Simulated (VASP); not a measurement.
Computed with HSE06 screened hybrid, VASP's PBE PAW potentials (set 64) (plane waves; VASP).

The input files of a VASP run:

File KPOINTS:
```
kpoints
0
gamma
1 1 1
0 0 0
```

**POSCAR**
```
Ga32As31Se
1
   11.5222104212     0.0000000000     0.0000000000
    0.0000000000    11.5222104212     0.0000000000
    0.0000000000     0.0000000000    11.5222104212
Ga As Se
32 31 1
Direct
  0.4992564568   0.9993884150   0.9998525692
  0.7498806291   0.2498924460   0.9992140652
  0.7500036108   0.9988475370   0.2501390291
  0.0000466390   0.9999171735   0.0000351854
  0.2495800631   0.2492959948   0.9998626105
  0.4999045494   0.4998030176   0.9992709041
  0.7506859682   0.7504934994   0.9997181065
  0.2493037955   0.9992591050   0.2493975711
  0.4947346279   0.2445081544   0.2452753774
  0.7551390705   0.5050858480   0.2450131907
  0.5000124976   0.9988324290   0.5003737245
  0.7553553420   0.2448098142   0.5056846913
  0.7507210373   0.9991834848   0.7509437184
  0.0005237935   0.5006981046   0.9997638883
  0.2499150741   0.7499985687   0.0000537961
  0.0010980764   0.2498877284   0.2501780662
  0.2489691857   0.4999498653   0.2501250346
  0.4999417861   0.7509154664   0.2502619091
  0.0005928331   0.9992259870   0.5007987971
  0.2488536079   0.2498574065   0.5002802900
  0.4946189445   0.5050289706   0.5058313710
  0.7500239475   0.7511084078   0.5001214792
  0.2499352258   0.9998675521   0.7502189944
  0.5000011131   0.2496890490   0.7513351902
  0.7500418460   0.5000566668   0.7512303301
  0.0006256445   0.7505135616   0.2493812731
  0.0012102819   0.5000679008   0.5001536157
  0.2493994936   0.7505255394   0.5007768997
  0.0006661380   0.2493691203   0.7510285954
  0.2492584367   0.5006217932   0.7509462346
  0.4993115644   0.7505800751   0.7510868394
  0.0000612155   0.7500590126   0.7501428417
  0.6257921847   0.1244920883   0.1248086637
  0.8753872934   0.3740956646   0.1247393760
  0.8754370739   0.1244843389   0.3743959574
  0.1249682067   0.1248009918   0.1249693849
  0.3746445217   0.3756649344   0.1249011335
  0.6241239025   0.6253701541   0.1247066604
  0.8751706121   0.8750016398   0.1249705180
  0.3743332075   0.1241993007   0.3761640718
  0.8754705869   0.6254341720   0.3758905449
  0.6242633164   0.1243304526   0.6258229573
  0.8757285305   0.3759403738   0.6258895952
  0.8750680699   0.1248242478   0.8752577000
  0.1250771959   0.6251177028   0.1249819907
  0.3748182149   0.8748345903   0.1250379596
  0.1250439074   0.3749609377   0.3751057467
  0.3745819153   0.6252671054   0.3744768433
  0.6249643620   0.8749927071   0.3751062686
  0.1248942381   0.1247765946   0.6253489996
  0.3742820918   0.3739190981   0.6260120858
  0.6257823036   0.6255933124   0.6258068740
  0.8751210411   0.8749081309   0.6252890062
  0.3748124456   0.1247223500   0.8752939624
  0.6249706088   0.3749424224   0.8751872569
  0.8752020007   0.6251917833   0.8751885775
  0.1249649685   0.8748700585   0.3750514558
  0.1250150351   0.6251552637   0.6252879134
  0.3748585177   0.8748769907   0.6253670847
  0.1250370795   0.3750066641   0.8754758663
  0.3748244306   0.6250112493   0.8753130962
  0.6249920898   0.8749900891   0.8754259699
  0.1249785872   0.8749585666   0.8751049779
  0.6249339648   0.3750773294   0.3754073125
```

**INCAR**
```
# general
SYSTEM    =  Ga32As31Se
PREC      =  Normal
ENCUT     =  400   # plane-wave cut-off (eV)
LREAL     =  Auto   # projection in real space or not
LASPH     =  T
ISYM      =  0

# electronic loop
EDIFF     =  1E-5
NELM      =  50
NELMIN    =  4
ALGO      =  Normal   # blocked Davidson
LMAXMIX   =  4

# smearing
ISMEAR    =  0   # Gaussian
SIGMA     =  0.05   # width (eV)

# functional
GGA       =  PE   # PBE
LHFCALC   =  T
AEXX      =  0.25
HFSCREEN  =  0.2
PRECFOCK  =  Fast

# spin
ISPIN     =  2   # spin-polarised
MAGMOM    =  64*0.0156
NUPDOWN   =  1

# ions
ISIF      =  0

# output
LWAVE     =  F
LCHARG    =  F
LORBIT    =  10
```

POTCAR, in this order: Ga As Se (PBE.64 set). Program: vasp_gam. Read from the step before: WAVECAR.

Output

OSZICAR:
```
       N       E                     dE             d eps       ncg     rms          rms(c)
DAV:   1    -0.311214167958E+03   -0.31121E+03   -0.22186E+01   644   0.126E+01    0.137E+01
DAV:   2    -0.311345918146E+03   -0.13175E+00   -0.56135E-01   710   0.113E+00    0.911E+00
DAV:   3    -0.311292845133E+03    0.53073E-01   -0.30755E-02   711   0.307E-01    0.534E+00
DAV:   4    -0.311272831953E+03    0.20013E-01   -0.14179E-02   744   0.196E-01    0.302E+00
DAV:   5    -0.311266575678E+03    0.62563E-02   -0.43866E-03   743   0.106E-01    0.170E+00
DAV:   6    -0.311264423859E+03    0.21518E-02   -0.95090E-04   719   0.553E-02    0.947E-01
DAV:   7    -0.311263673670E+03    0.75019E-03   -0.28472E-04   695   0.331E-02    0.521E-01
DAV:   8    -0.311263433796E+03    0.23987E-03   -0.10764E-04   679   0.208E-02    0.283E-01
DAV:   9    -0.311263365528E+03    0.68269E-04   -0.35659E-05   550   0.124E-02    0.152E-01
DAV:  10    -0.311263350231E+03    0.15297E-04   -0.12458E-05   374   0.774E-03    0.831E-02
DAV:  11    -0.311263349706E+03    0.52530E-06   -0.50578E-06   374   0.474E-03
   1 F= -.31126335E+03 E0= -.31126335E+03  d E =-.467369E-11  mag=     1.0000
```

File OUTCAR:
```
------------------------ aborting loop because EDIFF is reached ----------------------------------------
  volume of cell :     1529.70
      direct lattice vectors                 reciprocal lattice vectors
    11.522210421  0.000000000  0.000000000     0.086788903  0.000000000  0.000000000
     0.000000000 11.522210421  0.000000000     0.000000000  0.086788903  0.000000000
     0.000000000  0.000000000 11.522210421     0.000000000  0.000000000  0.086788903
  FREE ENERGIE OF THE ION-ELECTRON SYSTEM (eV)
  ---------------------------------------------------
  free  energy   TOTEN  =      -311.2633497057 eV

  energy  without entropy=     -311.2633497057  energy(sigma->0) =     -311.26334971

  exchange ACFDT corr.  =         0.00000000  see jH, gK, PRB 81, 115126

 total charge

# of ion       s       p       d       tot
------------------------------------------
    1        1.097   1.179   0.136   2.411
    2        1.091   1.183   0.137   2.411
    3        1.091   1.183   0.137   2.411
    4        1.092   1.182   0.137   2.411
    5        1.097   1.179   0.136   2.411
    6        1.091   1.183   0.137   2.411
    7        1.097   1.178   0.136   2.411
    8        1.097   1.178   0.136   2.411
    9        1.107   1.119   0.135   2.361
   10        1.107   1.120   0.135   2.362
   11        1.091   1.183   0.137   2.411
   12        1.107   1.118   0.134   2.359
   13        1.097   1.178   0.136   2.411
   14        1.097   1.178   0.136   2.411
   15        1.092   1.183   0.137   2.411
   16        1.091   1.182   0.137   2.410
   17        1.091   1.183   0.137   2.411
   18        1.091   1.183   0.137   2.410
   19        1.097   1.178   0.136   2.410
   20        1.091   1.183   0.137   2.411
   21        1.107   1.119   0.135   2.361
   22        1.091   1.182   0.137   2.410
   23        1.092   1.182   0.137   2.410
   24        1.091   1.183   0.137   2.411
   25        1.091   1.182   0.137   2.410
   26        1.097   1.179   0.136   2.411
   27        1.091   1.182   0.137   2.410
   28        1.097   1.178   0.136   2.410
   29        1.097   1.178   0.136   2.410
   30        1.097   1.178   0.136   2.411
   31        1.097   1.178   0.136   2.410
   32        1.092   1.182   0.137   2.411
   33        1.220   1.619   0.025   2.864
   34        1.220   1.619   0.025   2.864
   35        1.220   1.618   0.025   2.863
   36        1.218   1.622   0.026   2.866
   37        1.220   1.619   0.025   2.864
   38        1.220   1.619   0.025   2.864
   39        1.218   1.622   0.026   2.866
   40        1.220   1.619   0.025   2.864
   41        1.220   1.618   0.025   2.864
   42        1.220   1.619   0.025   2.864
   43        1.220   1.619   0.025   2.864
   44        1.218   1.622   0.026   2.866
   45        1.218   1.622   0.026   2.866
   46        1.218   1.622   0.026   2.866
   47        1.215   1.626   0.026   2.867
   48        1.220   1.619   0.025   2.864
   49        1.215   1.626   0.026   2.867
   50        1.218   1.622   0.026   2.866
   51        1.220   1.619   0.025   2.864
   52        1.220   1.618   0.025   2.863
   53        1.218   1.622   0.026   2.866
   54        1.218   1.622   0.026   2.866
   55        1.215   1.626   0.026   2.867
   56        1.218   1.622   0.026   2.866
   57        1.223   1.617   0.026   2.866
   58        1.218   1.622   0.026   2.866
   59        1.218   1.622   0.026   2.866
   60        1.223   1.617   0.025   2.865
   61        1.218   1.622   0.026   2.866
   62        1.223   1.617   0.025   2.865
   63        1.216   1.621   0.025   2.863
   64        1.465   2.414   0.021   3.901
--------------------------------------------------
tot         74.309  90.185   5.166 169.659

 magnetization (x)

# of ion       s       p       d       tot
------------------------------------------
    1        0.020   0.001  -0.000   0.020
    2        0.012   0.000  -0.000   0.012
    3        0.012   0.000  -0.000   0.012
    4        0.014   0.001  -0.000   0.014
    5        0.020   0.001  -0.000   0.021
    6        0.012   0.000  -0.000   0.012
    7        0.020   0.001  -0.000   0.020
    8        0.020   0.001  -0.000   0.021
    9        0.022   0.003  -0.000   0.025
   10        0.022   0.003  -0.000   0.025
   11        0.012   0.000  -0.000   0.012
   12        0.022   0.003  -0.000   0.025
   13        0.020   0.001  -0.000   0.021
   14        0.020   0.001  -0.000   0.020
   15        0.014   0.001  -0.000   0.014
   16        0.012   0.000  -0.000   0.012
   17        0.012   0.000  -0.000   0.012
   18        0.012   0.000  -0.000   0.012
   19        0.020   0.001  -0.000   0.020
   20        0.012   0.000  -0.000   0.012
   21        0.022   0.003  -0.000   0.025
...
```
(Selected blocks of OUTCAR.)

**OUTCAR**
```
 val. band max:        2.6252729980   @ k =   0.0000   0.0000   0.0000

 cond. band min:       2.8504153678   @ k =   0.0000   0.0000   0.0000


 Fermi energy:         2.8589127811

 spin component 1

 k-point     1 :       0.0000    0.0000    0.0000
  band No.  band energies     occupation
      1     -12.8366      1.00000
      2     -11.5610      1.00000
      3     -10.7562      1.00000
      4     -10.7547      1.00000
      5     -10.7546      1.00000
      6     -10.7424      1.00000
      7     -10.7414      1.00000
      8     -10.5498      1.00000
      9     -10.0924      1.00000
     10     -10.0907      1.00000
     11     -10.0898      1.00000
     12     -10.0695      1.00000
     13     -10.0673      1.00000
     14     -10.0672      1.00000
     15     -10.0662      1.00000
     16     -10.0657      1.00000
     17     -10.0653      1.00000
     18     -10.0580      1.00000
     19     -10.0576      1.00000
     20      -9.9611      1.00000
     21      -9.9602      1.00000
     22      -9.9588      1.00000
     23      -9.9540      1.00000
     24      -9.4896      1.00000
     25      -9.2407      1.00000
     26      -9.2393      1.00000
     27      -9.1914      1.00000
     28      -9.1900      1.00000
     29      -9.1898      1.00000
     30      -9.1762      1.00000
     31      -9.1749      1.00000
     32      -9.1737      1.00000
     33      -5.2994      1.00000
     34      -5.2987      1.00000
     35      -5.2976      1.00000
     36      -5.0976      1.00000
     37      -5.0973      1.00000
     38      -5.0966      1.00000
     39      -5.0806      1.00000
     40      -5.0413      1.00000
     41      -5.0408      1.00000
     42      -5.0404      1.00000
     43      -5.0146      1.00000
     44      -5.0133      1.00000
     45      -5.0122      1.00000
     46      -4.2255      1.00000
     47      -4.1047      1.00000
     48      -4.1041      1.00000
     49      -4.1030      1.00000
...
```

This is a single-point run: its electronic loop converged, and the atoms were not relaxed with HSE06. The supercell is sampled at Γ alone, which is coarse: total energies, pressure and levels can be off, energies of defects by several tenths of an eV.

The cell is a supercell with a defect, built from GaAs (zinc blende): Se_As. The cell's shape comes from a PBE relaxation.
